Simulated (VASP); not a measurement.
Output of a VASP run:

**OSZICAR**
```
...
RMM:  19    -0.196937112019E+02    0.10721E-04   -0.37210E-04  6066   0.108E-01    0.251E-01
RMM:  20    -0.196936497582E+02    0.61444E-04   -0.18136E-04  5658   0.915E-02    0.198E-01
RMM:  21    -0.196935520004E+02    0.97758E-04   -0.45404E-04  6210   0.177E-01    0.423E-02
RMM:  22    -0.196935553403E+02   -0.33399E-05   -0.14047E-04  5489   0.810E-02    0.101E-02
RMM:  23    -0.196935562186E+02   -0.87826E-06   -0.25056E-05  3653   0.416E-02
   1 F= -.19693556E+02 E0= -.19693386E+02  d E =-.196936E+02
       N       E                     dE             d eps       ncg     rms          rms(c)
DAV:   1    -0.198454838094E+02   -0.15193E+00   -0.14609E+01  4680   0.177E+01    0.323E+00
RMM:   2    -0.198887023187E+02   -0.43219E-01   -0.51628E-01  5397   0.530E+00    0.936E-01
RMM:   3    -0.198987856202E+02   -0.10083E-01   -0.13616E-01  6167   0.298E+00    0.936E-01
RMM:   4    -0.198962761721E+02    0.25094E-02   -0.23664E-02  6272   0.135E+00    0.882E-01
RMM:   5    -0.198955939028E+02    0.68227E-03   -0.13421E-02  5710   0.768E-01    0.163E-01
RMM:   6    -0.198960052721E+02   -0.41137E-03   -0.43664E-03  6847   0.430E-01    0.183E-01
RMM:   7    -0.198959892439E+02    0.16028E-04   -0.19449E-03  6259   0.228E-01    0.966E-02
RMM:   8    -0.198960187050E+02   -0.29461E-04   -0.15682E-03  5930   0.205E-01    0.195E-02
RMM:   9    -0.198960634977E+02   -0.44793E-04   -0.55333E-04  5672   0.138E-01    0.527E-02
RMM:  10    -0.198961017252E+02   -0.38228E-04   -0.41186E-04  5622   0.848E-02    0.532E-02
RMM:  11    -0.198961133706E+02   -0.11645E-04   -0.18699E-04  5567   0.618E-02    0.260E-02
RMM:  12    -0.198961204362E+02   -0.70656E-05   -0.74776E-05  3778   0.443E-02
   2 F= -.19896120E+02 E0= -.19896264E+02  d E =-.202564E+00
       N       E                     dE             d eps       ncg     rms          rms(c)
DAV:   1    -0.199216830236E+02   -0.25570E-01   -0.10890E+01  4608   0.153E+01    0.276E+00
RMM:   2    -0.199546359039E+02   -0.32953E-01   -0.39432E-01  5397   0.475E+00    0.934E-01
RMM:   3    -0.199605920166E+02   -0.59561E-02   -0.10086E-01  6062   0.266E+00    0.782E-01
RMM:   4    -0.199587170444E+02    0.18750E-02   -0.18742E-02  6221   0.122E+00    0.736E-01
RMM:   5    -0.199582543698E+02    0.46267E-03   -0.10167E-02  5759   0.717E-01    0.135E-01
RMM:   6    -0.199585400822E+02   -0.28571E-03   -0.32331E-03  6981   0.386E-01    0.144E-01
RMM:   7    -0.199584907347E+02    0.49347E-04   -0.14644E-03  6241   0.207E-01    0.526E-02
RMM:   8    -0.199585378239E+02   -0.47089E-04   -0.88929E-04  6022   0.159E-01    0.107E-02
RMM:   9    -0.199585706260E+02   -0.32802E-04   -0.35370E-04  5750   0.109E-01    0.234E-02
RMM:  10    -0.199585924816E+02   -0.21856E-04   -0.24657E-04  5119   0.718E-02    0.137E-02
RMM:  11    -0.199586027255E+02   -0.10244E-04   -0.11238E-04  4659   0.569E-02    0.150E-02
RMM:  12    -0.199586070517E+02   -0.43262E-05   -0.78271E-05  4788   0.519E-02
   3 F= -.19958607E+02 E0= -.19958565E+02  d E =-.265051E+00
       N       E                     dE             d eps       ncg     rms          rms(c)
DAV:   1    -0.199587725481E+02   -0.16982E-03   -0.39781E-02  6432   0.926E-01    0.913E-02
RMM:   2    -0.199588520683E+02   -0.79520E-04   -0.98843E-04  5233   0.232E-01    0.582E-02
RMM:   3    -0.199588492784E+02    0.27898E-05   -0.19571E-04  5532   0.126E-01    0.263E-02
RMM:   4    -0.199588510143E+02   -0.17358E-05   -0.61180E-05  5097   0.513E-02
   4 F= -.19958851E+02 E0= -.19958810E+02  d E =-.265295E+00
```

File OUTCAR:
```
------------------------ aborting loop because EDIFF is reached ----------------------------------------
  FORCE on cell =-STRESS in cart. coord.  units (eV):
  Direction    XX          YY          ZZ          XY          YZ          ZX
  --------------------------------------------------------------------------------------
  Total       -0.0462260     -0.0462260     -0.0430291      0.0000000      0.0000000      0.0000000
  in kB       -1.1668338     -1.1668341     -1.0861393      0.0000000      0.0000000      0.0000000
  external PRESSURE =      -1.1399358 kB  Pullay stress =       0.0000000 kB
  volume of cell :       63.47
      direct lattice vectors                 reciprocal lattice vectors
     3.411716472  0.000000000  0.000000000     0.293107592  0.169225726  0.000000000
    -1.705858236  2.954633509  0.000000000     0.000000000  0.338451452  0.000000000
     0.000000000  0.000000000  6.296674426     0.000000000  0.000000000  0.158813992
  FREE ENERGIE OF THE ION-ELECTRON SYSTEM (eV)
  ---------------------------------------------------
  free  energy   TOTEN  =       -19.9588510143 eV

  energy  without entropy=      -19.9587288315  energy(sigma->0) =      -19.95881029

 reached required accuracy - stopping structural energy minimisation
```
(Selected blocks of OUTCAR.)

POSCAR:
```
TiS2
1
    3.4117164722    -0.0000000000     0.0000000000
   -1.7058582362     2.9546335090     0.0000000000
    0.0000000000     0.0000000000     6.2966744260
Ti S
1 2
Direct
  0.0000000000   0.0000000000   0.0000000000
  0.3333330000   0.6666670000   0.2500000000
  0.6666670000   0.3333330000   0.7500000000
```

**Question.** Reconstruct the remaining input files.

**Answer.** Several could match; the one computed here: the input of the run itself, PBE GGA, plane waves, VASP's PBE PAW potentials (set 64).

File KPOINTS:
```
Automatic mesh
0
Gamma
14 14 7
0 0 0
```

INCAR:
```
SYSTEM = TiS2
PREC = Normal
ENCUT = 400
EDIFF = 1E-5
NELM = 100
ALGO = Fast
LREAL = .FALSE.
LASPH = .TRUE.
ISMEAR = 1
SIGMA = 0.1
GGA = PE
LMAXMIX = 4
LWAVE = .FALSE.
LCHARG = .FALSE.
NELMIN = 4
IBRION = 2
ISIF = 2
NSW = 20
EDIFFG = -0.03
```

POTCAR, in this order: Ti_sv S (PBE.64 set). Program: vasp_std.

Without a dispersion term in the relaxation, distances and binding between the weakly bound layers, chains or molecules are unreliable, and so is what depends on them.

The compound is TiS2 in the 1T layered structure. This run relaxes the ions in a fixed cell. Symmetry was kept, so distortions that lower it aren't found.
